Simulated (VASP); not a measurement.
# Si: convergence, surface energy

Si, slab, 18 atoms in the cell. PBEsol; PAW potentials Si (PBE set). VASP 6.6.1.

Wanted: surface energy within 0.02 J/m²; top spacing change within 0.8 % of the bulk spacing; face levels within 0.05 eV.

Crystal: Si, Fd-3m; Vacuum (Å): 12; k-point spacing in the plane (1/Å): 0.35; Face: (1 1 0).

Face levels: vacuum level at each face, counted from the Fermi level.

The series start from free planes on each face: 2; EDIFFG: -0.02; SCF threshold EDIFF (eV): 1e-6; ionic algorithm: IBRION 2; LREAL: .FALSE.; Cutoff ENCUT (eV): 320; atomic planes: 5. Each series keeps the choices made before it, and each single choice may use up half of a tolerance. Times cover all steps of a run.

## Free planes on each face

| Free planes on each face | Surface energy (J/m²) | Top spacing change (% of the bulk spacing) | Face levels, largest deviation (eV) | Time (s) |
|---|---|---|---|---|
| 1 | 1.833 | -4.67 | 0.003 | 45 |
| 2 | 1.832 | -5.37 | 0.002 | 56 |
| all (reference) | 1.831 | -5.41 | 0.000 | 65 |

Chosen: 2, the loosest value from which every tighter one stays within half of the tolerance.

## EDIFFG

| EDIFFG | Surface energy (J/m²) | Top spacing change (% of the bulk spacing) | Face levels, largest deviation (eV) | Time (s) |
|---|---|---|---|---|
| -0.1 | 1.836 | -3.91 | 0.005 | 39 |
| -0.05 | 1.832 | -5.13 | 0.000 | 52 |
| -0.02 | 1.832 | -5.37 | 0.003 | 56 |
| -0.01 | 1.832 | -5.43 | 0.001 | 64 |
| -0.005 (reference) | 1.832 | -5.42 | 0.000 | 66 |

Chosen: -0.05.

## SCF threshold EDIFF (eV)

| SCF threshold EDIFF (eV) | Surface energy (J/m²) | Top spacing change (% of the bulk spacing) | Face levels, largest deviation (eV) | Time (s) |
|---|---|---|---|---|
| 0.0001 | 1.832 | -5.43 | 0.018 | 37 |
| 1e-5 | 1.832 | -5.30 | 0.013 | 39 |
| 1e-6 | 1.832 | -5.13 | 0.002 | 52 |
| 1e-7 (reference) | 1.832 | -5.30 | 0.000 | 61 |

Chosen: 0.0001.

## Ionic algorithm

| Ionic algorithm | Surface energy (J/m²) | Top spacing change (% of the bulk spacing) | Face levels, largest deviation (eV) | Time (s) |
|---|---|---|---|---|
| IBRION 2 | 1.832 | -5.43 | 0.000 | 37 |
| IBRION 1 | 1.832 | -5.24 | 0.001 | 33 |
| IBRION 1, MAXMIX 40 | 1.832 | -5.29 | 0.021 | 34 |
| IBRION 2, POTIM 0.2 | 1.832 | -5.07 | 0.005 | 35 |
| IBRION 3 | 1.832 | -4.57 | 0.015 | 37 |

Chosen: IBRION 1; it saves 4.0 s of 37, less than 30 %.

## LREAL

| LREAL | Surface energy (J/m²) | Top spacing change (% of the bulk spacing) | Face levels, largest deviation (eV) | Time (s) |
|---|---|---|---|---|
| .FALSE. | 1.832 | -5.24 | 0.000 | 33 |
| Auto | 1.832 | -5.01 | 0.001 | 36 |

Chosen: .FALSE.; no other choice that stays within half of the tolerance saves 30 % of the time.

## Cutoff ENCUT (eV)

| Cutoff ENCUT (eV) | Surface energy (J/m²) | Top spacing change (% of the bulk spacing) | Face levels, largest deviation (eV) | Time (s) |
|---|---|---|---|---|
| 240 | 1.832 | -4.18 | 0.002 | 20 |
| 280 | 1.833 | -4.28 | 0.005 | 29 |
| 320 | 1.832 | -5.24 | 0.002 | 33 |
| 370 (reference) | 1.831 | -5.27 | 0.000 | 38 |

Chosen: 320.

## Atomic planes

| Atomic planes | Surface energy (J/m²) | Top spacing change (% of the bulk spacing) | Face levels, largest deviation (eV) | Time (s) |
|---|---|---|---|---|
| 4 | 1.810 | -6.42 | 0.033 | 21 |
| 5 | 1.832 | -5.24 | 0.134 | 33 |
| 7 | 1.870 | -7.41 | 0.046 | 43 |
| 9 (reference) | 1.876 | -8.77 | 0.000 | 74 |

Chosen: 9; the next looser run is off by more than half of the tolerance, so convergence isn't shown beyond this value.

## All choices together

| Input | Surface energy (J/m²) | Top spacing change (% of the bulk spacing) | Face levels, largest deviation (eV) | Time (s) |
|---|---|---|---|---|
| program defaults, thin vacuum, coarse mesh (naive) | 1.833 | -6.49 | 0.086 | 15 |
| chosen settings | 1.876 | -8.77 | 0.006 | 74 |
| reference settings throughout | 1.872 | -9.48 | 0.000 | 380 |

The chosen settings stay within the tolerance of the reference run, but the reference itself isn't shown to be converged in: atomic planes.

Values of the reference run: Face levels: 4.761, 4.761 eV.

## The input

INCAR.step1:
```
PREC     = Accurate       # precision mode
ENCUT    = 320            # plane-wave cutoff, eV
EDIFF    = 1E-4           # SCF threshold, eV
ISMEAR   = 0              # smearing method
SIGMA    = 0.05           # smearing width, eV
LREAL    = False          # projectors in reciprocal space
LASPH    = True           # aspherical terms in the spheres
ALGO     = Normal         # electronic algorithm
NELM     = 120            # most SCF steps
LWAVE    = False          # write WAVECAR
LCHARG   = False          # write CHGCAR
GGA      = PS             # functional
KPAR     = 8             
```

INCAR.step2, as INCAR.step1 but for:
```
- KPAR = 8
```

INCAR.step3, as INCAR.step2 but for:
```
+ LVHAR = True
+ LVACPOTAV = True
+ LDIPOL = True
+ IDIPOL = 3
+ DIPOL = 0.5 0.5 0.5
+ IBRION = 1
+ NSW = 80
+ EDIFFG = -0.05
+ ISIF = 2
```

KPOINTS.step1:
```
Automatic mesh
0
Gamma
  5 4 28
  0 0 0
```

KPOINTS.step2:
```
Automatic mesh
0
Gamma
  5 4 1
  0 0 0
```

POSCAR.step1:
```
Si
1.0
    3.8432209492      0.0000000000      0.0000000000
    0.0000000000      5.4351351896      0.0000000000
    1.9216104747      2.7175675948      1.9216104747
Si
2
Direct
    0.0000000000      0.0000000000      0.0000000000
    0.5000000000      0.7500000000      0.0000000000
```

POSCAR.step2:
```
Si
1.0
    3.8432209492      0.0000000000      0.0000000000
    0.0000000000      5.4351351896      0.0000000000
    0.0000000000      0.0000000000     27.3728837999
Si
18
Direct
    0.2500000000      0.2500000000      0.2191950269
    0.7500000000      0.0000000000      0.2191950269
    0.7500000000      0.7500000000      0.2893962702
    0.2500000000      0.5000000000      0.2893962702
    0.2500000000      0.2500000000      0.3595975134
    0.7500000000      0.0000000000      0.3595975134
    0.7500000000      0.7500000000      0.4297987567
    0.2500000000      0.5000000000      0.4297987567
    0.2500000001      0.2500000000      0.5000000000
    0.7500000001      0.0000000000      0.5000000000
    0.7500000001      0.7500000000      0.5702012433
    0.2500000001      0.5000000000      0.5702012433
    0.2500000001      0.2500000000      0.6404024866
    0.7500000001      0.0000000000      0.6404024866
    0.7500000001      0.7500000000      0.7106037298
    0.2500000001      0.5000000000      0.7106037298
    0.2500000001      0.2500000000      0.7808049731
    0.7500000001      0.0000000000      0.7808049731
```

POSCAR.step3:
```
Si
1.0
    3.8432209492      0.0000000000      0.0000000000
    0.0000000000      5.4351351896      0.0000000000
    0.0000000000      0.0000000000     27.3728837999
Si
18
Selective dynamics
Direct
    0.2500000000      0.2500000000      0.2191950269  T T T
    0.7500000000      0.0000000000      0.2191950269  T T T
    0.7500000000      0.7500000000      0.2893962702  T T T
    0.2500000000      0.5000000000      0.2893962702  T T T
    0.2500000000      0.2500000000      0.3595975134  F F F
    0.7500000000      0.0000000000      0.3595975134  F F F
    0.7500000000      0.7500000000      0.4297987567  F F F
    0.2500000000      0.5000000000      0.4297987567  F F F
    0.2500000001      0.2500000000      0.5000000000  F F F
    0.7500000001      0.0000000000      0.5000000000  F F F
    0.7500000001      0.7500000000      0.5702012433  F F F
    0.2500000001      0.5000000000      0.5702012433  F F F
    0.2500000001      0.2500000000      0.6404024866  F F F
    0.7500000001      0.0000000000      0.6404024866  F F F
    0.7500000001      0.7500000000      0.7106037298  T T T
    0.2500000001      0.5000000000      0.7106037298  T T T
    0.2500000001      0.2500000000      0.7808049731  T T T
    0.7500000001      0.0000000000      0.7808049731  T T T
```

Commands (each step's output is kept before the next begins):
```
cat potpaw_PBE.64/Si/POTCAR > POTCAR
cp INCAR.step1 INCAR
cp KPOINTS.step1 KPOINTS
cp POSCAR.step1 POSCAR
mpirun -np 8 vasp_std > vasp.out
rm WAVECAR CHG
cp INCAR.step2 INCAR
cp KPOINTS.step2 KPOINTS
cp POSCAR.step2 POSCAR
mpirun -np 8 vasp_std > vasp.out
rm WAVECAR CHG
cp INCAR.step3 INCAR
cp POSCAR.step3 POSCAR
mpirun -np 8 vasp_std > vasp.out
```

The chosen input took VASP 6.6.1 74 s on 8 cores (Intel Xeon Platinum 8559C (Emerald Rapids)), a shared host.

## An input that fails: too few ionic steps

It ends without the result that was asked for.

Changes against the starting input:
```
(step 3)
- NSW = 80
+ NSW = 2
```
